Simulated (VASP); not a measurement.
# CaGaH (P1) in VASP: single point with LDA

Aim: the single point of CaGaH with LDA.

Everything below comes from runs of VASP 6.6.1. Logs are shortened: lines on timing, memory, paths and dates and some standing lists are left out, and cuts for length are marked.

### 1 The crystal as given

The typed cell holds 6 atoms: a = 3.660 Å, b = 3.631 Å, c = 6.456 Å, α = 88.23°, β = 91.09°, γ = 88.69°.

The cell was built by a generator and needn't be a form met in nature.

### 2 Single point, LDA

INCAR reads:

```
  PREC = Accurate
  ENCUT = 520
  EDIFF = 1E-6
  ISMEAR = -1
  SIGMA = 0.1
  LREAL = False
  LASPH = True
  NELM = 100
  ALGO = Normal
  ISIF = 2
  LWAVE = False
  LCHARG = True
  GGA = CA
  LELF = True
  LVHAR = True
  NBANDS = 33
```

KPOINTS reads:

```
Automatic mesh
0
Gamma
  5 5 3
  0 0 0.5
```

POSCAR reads:

```
CaGaH
1.0
    3.6596290100      0.0419137300     -0.0349053900
    0.0419137300      3.6300212800      0.0563081100
   -0.0621874400      0.1003203000      6.4552928000
Ca H Ga
2 2 2
Direct
    0.0532460000      0.4818800000      0.1791730000
    0.5418150000      0.9270960000      0.8862360000
    0.0058980000      0.9696430000      0.0030100000
    0.5074950000      0.5016150000      0.9583440000
    0.9623310000      0.4615120000      0.6931840000
    0.4704520000      0.9808500000      0.2913970000
```

Potentials or basis: VASP PAW LDA potentials, release 64 (Ca_sv, H, Ga_d).

On the command line:

```bash
cat potpaw_LDA.64/Ca_sv/POTCAR potpaw_LDA.64/H/POTCAR potpaw_LDA.64/Ga_d/POTCAR > POTCAR
mpirun -np 1 vasp_std > vasp.out
```

OUTCAR:

```text
PREC = Accurate
   ENCUT = 520
   EDIFF = 1E-6
   ISMEAR = -1
   LREAL = False
   LASPH = True
   NELM = 100
   ISIF = 2
   GGA = CA

 ion  position               nearest neighbor table
   1  0.053  0.482  0.179-   6 2.43   6 2.51   6 2.88   6 2.92   2 3.04   2 3.08
   2  0.542  0.927  0.886-   4 1.61   3 1.86   5 2.62   6 2.65   5 2.78   5 3.02   1 3.04   1 3.08

   3  0.006  0.970  0.003-   2 1.86
   4  0.507  0.502  0.958-   2 1.61
   5  0.962  0.462  0.693-   2 2.62   2 2.78   2 3.02
   6  0.470  0.981  0.291-   1 2.43   1 2.51   2 2.65   1 2.88   1 2.92

  LATTYP: Found a triclinic cell.
 ALAT       =     3.6306999129
 B/A-ratio  =     1.4360652779
 C/A-ratio  =     2.3044524449
 COS(alpha) =     0.0014318634
 COS(beta)  =     0.4478171786
 COS(gamma) =     0.7123835192

  Lattice vectors:

 A1 = (  -0.0419137300,  -3.6300212800,  -0.0563081100)
 A2 = (  -3.7015427400,  -3.6719350100,  -0.0214027200)
 A3 = (   3.6799027200,  -3.6884278500,  -6.5465063000)

Analysis of symmetry for initial positions (statically):
=====================================================================
 Subroutine PRICEL returns:
 Original cell was already a primitive cell.

 Routine SETGRP: Setting up the symmetry group for a
 triclinic supercell.

 Subroutine GETGRP returns: Found  1 space group operations
 (whereof  1 operations were pure point group operations)
 out of a pool of  2 trial point group operations.

The static configuration has the point symmetry C_1 .

Analysis of symmetry for dynamics (positions and initial velocities):
=====================================================================
 Subroutine PRICEL returns:
 Original cell was already a primitive cell.

 Routine SETGRP: Setting up the symmetry group for a
 triclinic supercell.

 Subroutine GETGRP returns: Found  1 space group operations
 (whereof  1 operations were pure point group operations)
 out of a pool of  2 trial point group operations.

The dynamic configuration has the point symmetry C_1 .

 Subroutine INISYM returns: Found  1 space group operations
 (whereof  1 operations are pure point group operations),
 and found     1 'primitive' translations

----------------------------------------------------------------------------------------

                                     Primitive cell

  volume of cell :      85.7154

  direct lattice vectors                    reciprocal lattice vectors
     3.659629010  0.041913730 -0.034905390     0.273313949 -0.003197409  0.002682676
     0.041913730  3.630021280  0.056308110    -0.003197410  0.275584309 -0.004313598
    -0.062187440  0.100320300  6.455292800     0.001505767 -0.002421151  0.154963773

  length of vectors
     3.660035469  3.630699913  6.456371781     0.273345815  0.275636612  0.154990001

  position of ions in fractional coordinates (direct lattice)
     0.053246000  0.481880000  0.179173000
     0.541815000  0.927096000  0.886236000
     0.005898000  0.969643000  0.003010000
     0.507495000  0.501615000  0.958344000
     0.962331000  0.461512000  0.693184000
     0.470452000  0.980850000  0.291397000

  ion indices of the primitive-cell ions
   primitive index   ion index
                 1           1
                 2           2
                 3           3
                 4           4
                 5           5
                 6           6

----------------------------------------------------------------------------------------

 KPOINTS: Automatic mesh

Automatic generation of k-mesh.
 Grid dimensions read from file:
 generate k-points for:    5    5    3

 Generating k-lattice:

  Cartesian coordinates                     Fractional coordinates (reciprocal lattice)
     0.054662790 -0.000639482  0.000536535     0.200000000 -0.000000000  0.000000000
    -0.000639482  0.055116862 -0.000862720     0.000000000  0.200000000  0.000000000
     0.000501922 -0.000807050  0.051654591     0.000000000 -0.000000000  0.333333333

  Length of vectors
     0.054669163  0.055127322  0.051663334

  Shift w.r.t. Gamma in fractional coordinates (k-lattice)
     0.000000000  0.000000000  0.500000000

 Subroutine IBZKPT returns following result:
 ===========================================

 Found     38 irreducible k-points:

 Following reciprocal coordinates:
            Coordinates               Weight
  0.000000  0.000000  0.166667      2.000000
  0.200000 -0.000000  0.166667      2.000000
  0.400000  0.000000  0.166667      2.000000
 -0.400000 -0.000000  0.166667      2.000000
 -0.200000  0.000000  0.166667      2.000000
 -0.000000  0.200000  0.166667      2.000000
[... 16 lines left out ...]
  0.400000 -0.200000  0.166667      2.000000
 -0.400000 -0.200000  0.166667      2.000000
 [... further k-points ...]
   k-points           NKPTS =     38   k-points in BZ     NKDIM =     38   number of bands    NBANDS=     33
   number of dos      NEDOS =    301   number of ions     NIONS =      6
   total plane-waves  NPLWV =  37632
   dimension x,y,z NGX =    28 NGY =   28 NGZ =   48
   dimension x,y,z NGXF=    56 NGYF=   56 NGZF=   96
   ions per type =               2   2   2
   NGX,Y,Z   is equivalent  to a cutoff of  12.72, 12.82, 12.36 a.u.
   NGXF,Y,Z  is equivalent  to a cutoff of  25.44, 25.64, 24.72 a.u.
 SYSTEM =  unknown system
   PREC   = accura    normal or accurate (medium, high low for compatibility)
   ISTART =      0    job   : 0-new  1-cont  2-samecut
   ICHARG =      2    charge: 1-file 2-atom 10-const
   ISPIN  =      1    spin polarized calculation?
   LNONCOLLINEAR =      F non collinear calculations
   LSORBIT =      F    spin-orbit coupling
   LASPH  =      T    aspherical Exc in radial PAW
   ENCUT  =  520.0 eV  38.22 Ry    6.18 a.u.   6.81  6.75 12.00*2*pi/ulx,y,z
   NELM   =    100;   NELMIN=  2; NELMDL= -5     # of ELM steps
   EDIFF  = 0.1E-05   stopping-criterion for ELM
   LREAL  =      F    real-space projection
   EDIFFG = 0.1E-04   stopping-criterion for IOM
   NSW    =      0    number of steps for IOM
   IBRION =     -1    ionic relax: 0-MD 1-quasi-New 2-CG
   NFREE  =      0    steps in history (QN), initial steepest desc. (CG)
   ISIF   =      2    stress and relaxation
   ISYM   =      2    0-nonsym 1-usesym 2-fastsym
   POTIM  = 0.5000    time-step for ionic-motion
   TEBEG  =    0.0;   TEEND  =   0.0 temperature during run
   PSTRESS=    0.0 pullay stress
   NELECT =      48.0000    total number of electrons
   NUPDOWN=      -1.0000    fix difference up-down
   EMIN   =  10.00;   EMAX   =-10.00  energy-range for DOS
   EFERMI =   0.00;   METHOD = LEGACY
   ISMEAR =    -1;   SIGMA  =   0.10  broadening in eV -4-tet -1-fermi 0-gaus
   EFERMI_NEDOS =   21; number of points for ismear=-14 and -15
   IALGO  =     38    algorithm
   IMIX   =      4    mixing-type and parameters
     AMIX     =   0.40;   BMIX     =  1.00
     AMIX_MAG =   1.60;   BMIX_MAG =  1.00
  volume/ion in A,a.u.               =      14.29        96.41
  Fermi-wavevector in a.u.,A,eV,Ry     =   1.349384  2.549967 24.774011  1.820838
  Thomas-Fermi vector in A             =   2.476976
   LORBIT       =      0    0 simple, 1 ext, 2 COOP (PROOUT), +10 PAW based schemes
   GGA     = CA    functional components
   LHFCALC =     F    Hartree Fock is set to
   AEXX    =    0.0000 exact exchange contribution
   IVDW    =     0    specifies the selected vdW correction
   LEPSILON=     F    determine dielectric tensor
   LRPA    =     F    only Hartree local field effects (RPA)
 non-spin polarized calculation
  energy-cutoff  :      520.00
  volume of cell :       85.72
 maximum number of plane-waves:      2320
   NGX = 13   NGY = 13   NGZ = 23

 number of electron      47.9999997 magnetization

 Free energy of the ion-electron system (eV)
  ---------------------------------------------------
  ext. energy  EPLUGINS =         0.00000000
  ---------------------------------------------------
  free energy    TOTEN  =       -16.63536642 eV

  energy without entropy =      -16.53695584  energy(sigma->0) =      -16.58616113

 E-fermi :   4.7152     XC(G=0): -10.8017

 val. band max:        4.7143216676   @ k =   0.4000  -0.4000   0.1667
 cond. band min:       4.7241616095   @ k =  -0.2000   0.4000   0.1667
 fundamental gap:      0.0098399418
 Fermi energy:         4.7151685912

 k-point     1 :       0.0000    0.0000    0.1667
  band No.  band energies     occupation
      1     -34.9747      2.00000
      2     -34.5180      2.00000
      3     -16.6434      2.00000
      4     -16.4477      2.00000
      5     -16.4325      2.00000
      6     -16.0438      2.00000
[... 25 lines left out ...]
     32       9.0253      0.00000
     33       9.8302      0.00000

 k-point     2 :       0.2000   -0.0000    0.1667
  band No.  band energies     occupation
      1     -34.9634      2.00000
      2     -34.5165      2.00000
      3     -16.6679      2.00000
      4     -16.5489      2.00000
      5     -16.4316      2.00000
      6     -16.0528      2.00000
[... 25 lines left out ...]
     32       9.7572      0.00000
     33      10.1979      0.00000

 k-point     3 :       0.4000    0.0000    0.1667
  band No.  band energies     occupation
      1     -34.9447      2.00000
      2     -34.5143      2.00000
      3     -16.7902      2.00000
      4     -16.6297      2.00000
      5     -16.4281      2.00000
      6     -16.0717      2.00000
[... 25 lines left out ...]
     32       9.9706      0.00000
     33      10.1331      0.00000

 k-point     4 :      -0.4000   -0.0000    0.1667
  band No.  band energies     occupation
      1     -34.9447      2.00000
      2     -34.5143      2.00000
      3     -16.7909      2.00000
      4     -16.6288      2.00000
      5     -16.4281      2.00000
      6     -16.0720      2.00000
[... 673 lines left out ...]
     32       9.7721      0.00000
     33      10.3862      0.00000

 k-point    23 :       0.4000   -0.2000    0.1667
  band No.  band energies     occupation
      1     -34.9372      2.00000
      2     -34.5063      2.00000
      3     -16.7948      2.00000
      4     -16.6763      2.00000
      5     -16.4537      2.00000
      6     -16.1532      2.00000
[... 25 lines left out ...]
     32      10.1773      0.00000
     33      10.2974      0.00000

 k-point    24 :      -0.4000   -0.2000    0.1667
  band No.  band energies     occupation
      1     -34.9378      2.00000
      2     -34.5059      2.00000
      3     -16.7879      2.00000
      4     -16.6803      2.00000
      5     -16.4471      2.00000
      6     -16.1508      2.00000
[... 25 lines left out ...]
     32      10.2199      0.00000
     33      10.5215      0.00000

 [... further k-points ...]
[... 5 lines left out ...]
  --------------------------------------------------------------------------------------
  -------------------------------------------------------------------------------------
  Total       11.0355309     17.2569287      5.8125861     -0.5878591     -2.6871840      0.4679889
  in kB      206.2743371    322.5636858    108.6479084    -10.9881657    -50.2284025      8.7475713
  external PRESSURE =     212.4953104 kB  Pullay stress =       0.0000000 kB

 VOLUME and BASIS-vectors are now :
 -----------------------------------------------------------------------------
  energy-cutoff  :      520.00
  volume of cell :       85.72
      direct lattice vectors                 reciprocal lattice vectors
     3.659629010  0.041913730 -0.034905390     0.273313949 -0.003197409  0.002682676
     0.041913730  3.630021280  0.056308110    -0.003197410  0.275584309 -0.004313598
    -0.062187440  0.100320300  6.455292800     0.001505767 -0.002421151  0.154963773

 POSITION                                       TOTAL-FORCE (eV/Angst)
 -----------------------------------------------------------------------------------
      0.20392      1.76944      1.18189        -2.394769     -0.300191     -0.619730
      1.96659      3.47700      5.75420        -1.702450      4.924973     -3.600003
      0.06204      3.52037      0.07382         1.267272      0.392656      0.616940
      1.81867      1.93829      6.19692        -0.242572     -4.303282      1.611191
      3.49801      1.78517      4.46710         0.853412     -0.374466     -1.849829
      1.74467      3.60946      1.91986         2.219107     -0.339690      3.841432
 -----------------------------------------------------------------------------------
    total drift:                                0.000104     -0.000533      0.000673

  FREE ENERGIE OF THE ION-ELECTRON SYSTEM (eV)
  ---------------------------------------------------
  free  energy   TOTEN  =       -16.6353664180 eV

  energy  without entropy=      -16.5369558398  energy(sigma->0) =      -16.58616113
```

Run time: 2.7 min. Hardware: 1 thread of Intel Xeon Platinum 8175M at 2.50GHz (Skylake/Cascade Lake), shared host; peak memory 0.22 GiB.

Results:

```yaml
Free_energy: -16.6354 eV
Pressure: 21.2 GPa
Largest_force: 6.334 eV/Å
Band_gap_on_the_k_mesh: none (metal or under the smearing width)
```

Forces in eV/Å, atoms in the order of the input:
```
Ca  -2.395 -0.300 -0.620
Ca  -1.702  4.925 -3.600
H    1.267  0.393  0.617
H   -0.243 -4.303  1.611
Ga   0.853 -0.374 -1.850
Ga   2.219 -0.340  3.841
```

Stress tensor (GPa, compression positive):
```
20.63 -1.10  0.87
-1.10 32.26 -5.02
 0.87 -5.02 10.86
```

Levels at points of the mesh, in eV from the Fermi level:
```
           k point  band 21  band 22  band 23  band 24  band 25  band 26  band 27  band 28
(0.00, 0.00, 0.50)    -4.29    -3.03    -1.36     1.08     1.73     2.42     2.79     2.99
```

Caveat: so large a pressure means that the cell lies far from this level's equilibrium, or that cutoff or potentials fall short; forces of over 1 eV/Å show positions far from the minimum, so gaps and moduli don't describe the material at rest.
